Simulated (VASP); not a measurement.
Level of theory: PBEsol GGA, VASP's PBE PAW potentials (set 64) (plane waves; VASP).

The input files of a VASP run:

**POSCAR**
```
HgBr2
1
    2.2101024937    -3.4382969181     0.0000000000
    2.2101024937     3.4382969181     0.0000000000
    0.0000000000     0.0000000000    12.6797482157
Hg Br
2 4
Direct
  0.6423949050   0.3576050950   0.8327707350
  0.3576050950   0.6423949050   0.3327707350
  0.6339380408   0.3660619592   0.4611524900
  0.3660619592   0.6339380408   0.9611524900
  0.9222237168   0.0777762832   0.7060767750
  0.0777762832   0.9222237168   0.2060767750
```

### INCAR
```
# general
SYSTEM  = HgBr2
PREC    = Accurate
ENCUT   = 400
LREAL   = .FALSE.
LASPH   = .TRUE.

# electronic loop
EDIFF   = 1E-7
NELM    = 100
ALGO    = Normal
LMAXMIX = 6

# smearing
ISMEAR  = -5

# functional
GGA     = PS

# ions
ISIF    = 2

# output
LWAVE   = .FALSE.
LCHARG  = .TRUE.
LORBIT  = 11
NEDOS   = 601

# other
LEFG    = .TRUE.
```

### KPOINTS
```
kpoints
0
G
7 7 2
```

POTCAR, in this order: Hg Br (PBE.64 set). Program: vasp_std.

The resulting files:

File OSZICAR:
```
       N       E                     dE             d eps       ncg     rms          rms(c)
DAV:   1     0.346813816404E+03    0.34681E+03   -0.20398E+04  1984   0.119E+03
DAV:   2     0.125826754343E+02   -0.33423E+03   -0.32760E+03  2450   0.292E+02
DAV:   3    -0.119605257056E+02   -0.24543E+02   -0.24425E+02  2299   0.788E+01
DAV:   4    -0.122578775485E+02   -0.29735E+00   -0.29705E+00  2194   0.936E+00
DAV:   5    -0.122619417410E+02   -0.40642E-02   -0.40630E-02  2425   0.102E+00    0.131E+01
DAV:   6    -0.112136721670E+02    0.10483E+01   -0.21568E+00  2293   0.177E+01    0.105E+01
DAV:   7    -0.111698176166E+02    0.43855E-01   -0.12046E+00  2322   0.627E+00    0.392E+00
DAV:   8    -0.111549368788E+02    0.14881E-01   -0.27539E-01  2172   0.502E+00    0.888E-01
DAV:   9    -0.111519280000E+02    0.30089E-02   -0.26093E-02  2335   0.177E+00    0.278E-01
DAV:  10    -0.111519435802E+02   -0.15580E-04   -0.22630E-03  2292   0.320E-01    0.122E-01
DAV:  11    -0.111519808812E+02   -0.37301E-04   -0.27421E-04  2551   0.120E-01    0.525E-02
DAV:  12    -0.111519974424E+02   -0.16561E-04   -0.61348E-05  2292   0.463E-02    0.170E-02
DAV:  13    -0.111519971460E+02    0.29644E-06   -0.99596E-06  2445   0.256E-02    0.397E-03
DAV:  14    -0.111519979895E+02   -0.84353E-06   -0.15534E-06  2320   0.698E-03    0.169E-03
DAV:  15    -0.111519980985E+02   -0.10905E-06   -0.10228E-07  1615   0.231E-03    0.953E-04
DAV:  16    -0.111519981966E+02   -0.98080E-07   -0.18829E-07  1701   0.188E-03
   1 F= -.11151998E+02 E0= -.11151998E+02  d E =0.000000E+00
```

**OUTCAR**
```
------------------------ aborting loop because EDIFF is reached ----------------------------------------
  FORCE on cell =-STRESS in cart. coord.  units (eV):
  Direction    XX          YY          ZZ          XY          YZ          ZX
  --------------------------------------------------------------------------------------
  Total        0.0719624     -0.0244289      0.0399479      0.0000000      0.0000000      0.0000000
  in kB        0.5983010     -0.2031034      0.3321303      0.0000000      0.0000000      0.0000000
  external PRESSURE =       0.2424426 kB  Pullay stress =       0.0000000 kB
  volume of cell :      192.71
      direct lattice vectors                 reciprocal lattice vectors
     2.210102494 -3.438296918  0.000000000     0.226233852 -0.145420832  0.000000000
     2.210102494  3.438296918  0.000000000     0.226233852  0.145420832  0.000000000
     0.000000000  0.000000000 12.679748216     0.000000000  0.000000000  0.078865919
 POSITION                                       TOTAL-FORCE (eV/Angst)
 -----------------------------------------------------------------------------------
      2.21010     -0.97919     10.55932         0.000000     -0.012467      0.008769
      2.21010      0.97919      4.21945         0.000000      0.012467      0.008769
      2.21010     -0.92104      5.84730         0.000000     -0.002822     -0.000406
      2.21010      0.92104     12.18717         0.000000      0.002822     -0.000406
      2.21010     -2.90346      8.95288         0.000000     -0.015669     -0.008364
      2.21010      2.90346      2.61300         0.000000      0.015669     -0.008364
 -----------------------------------------------------------------------------------
    total drift:                                0.000000     -0.000000      0.000559
  FREE ENERGIE OF THE ION-ELECTRON SYSTEM (eV)
  ---------------------------------------------------
  free  energy   TOTEN  =       -11.1519981966 eV

  energy  without entropy=      -11.1519981966  energy(sigma->0) =      -11.15199820

 total charge

# of ion       s       p       d       tot
------------------------------------------
    1        0.682   0.307   9.411  10.400
    2        0.682   0.307   9.411  10.400
    3        1.614   3.168   0.020   4.802
    4        1.614   3.168   0.020   4.802
    5        1.613   3.170   0.019   4.802
    6        1.613   3.170   0.019   4.802
--------------------------------------------------
tot          7.818  13.289  18.901  40.007

 Electric field gradients after diagonalization (V/A^2)
 (convention: |V_zz| > |V_xx| > |V_yy|)
----------------------------------------------------------------------
 ion       V_xx      V_yy      V_zz     asymmetry (V_yy - V_xx)/ V_zz
----------------------------------------------------------------------
   1     263.351   262.125  -525.477       0.002
   2     263.351   262.125  -525.477       0.002
   3    -198.902  -197.278   396.180       0.004
   4    -198.902  -197.278   396.180       0.004
   5    -195.121  -187.469   382.590       0.020
   6    -195.121  -187.469   382.590       0.020
```
(Selected blocks of OUTCAR.)

File OUTCAR:
```
 val. band max:       -0.5884011011   @ k =   0.0000   0.0000   0.5000

 cond. band min:       1.5220762603   @ k =   0.0000   0.0000   0.0000


 Fermi energy:        -0.5613660994

 k-point     1 :       0.0000    0.0000    0.0000
  band No.  band energies     occupation
      1     -14.6445      2.00000
      2     -14.4949      2.00000
      3     -14.1925      2.00000
      4     -14.0108      2.00000
      5      -6.8337      2.00000
      6      -6.7550      2.00000
      7      -6.2752      2.00000
      8      -6.2242      2.00000
      9      -6.2214      2.00000
     10      -6.2202      2.00000
     11      -5.7369      2.00000
     12      -5.7367      2.00000
     13      -5.6438      2.00000
     14      -5.6393      2.00000
     15      -4.1820      2.00000
     16      -3.8699      2.00000
     17      -2.5534      2.00000
     18      -2.0273      2.00000
     19      -1.4673      2.00000
     20      -1.1858      2.00000
     21      -1.1193      2.00000
     22      -0.9690      2.00000
     23      -0.9569      2.00000
     24      -0.8920      2.00000
     25      -0.6361      2.00000
     26      -0.6260      2.00000
     27       1.5221      0.00000
     28       2.6444      0.00000
     29       4.2437      0.00000
     30       4.2909      0.00000
     31       6.0644      0.00000

 k-point     2 :       0.1429    0.0000    0.0000
  band No.  band energies     occupation
      1     -14.5908      2.00000
      2     -14.4492      2.00000
      3     -14.1781      2.00000
      4     -14.0097      2.00000
      5      -6.8105      2.00000
      6      -6.7307      2.00000
      7      -6.2547      2.00000
      8      -6.2292      2.00000
      9      -6.1767      2.00000
     10      -6.1550      2.00000
     11      -5.7530      2.00000
     12      -5.7501      2.00000
     13      -5.6372      2.00000
     14      -5.6333      2.00000
     15      -4.1990      2.00000
     16      -4.0000      2.00000
     17      -2.5925      2.00000
...
```

Unless said otherwise, spin-orbit coupling is left out, though it shifts the bands of the heavy elements here.

The compound is HgBr2 in the sg36 structure. It was relaxed first.
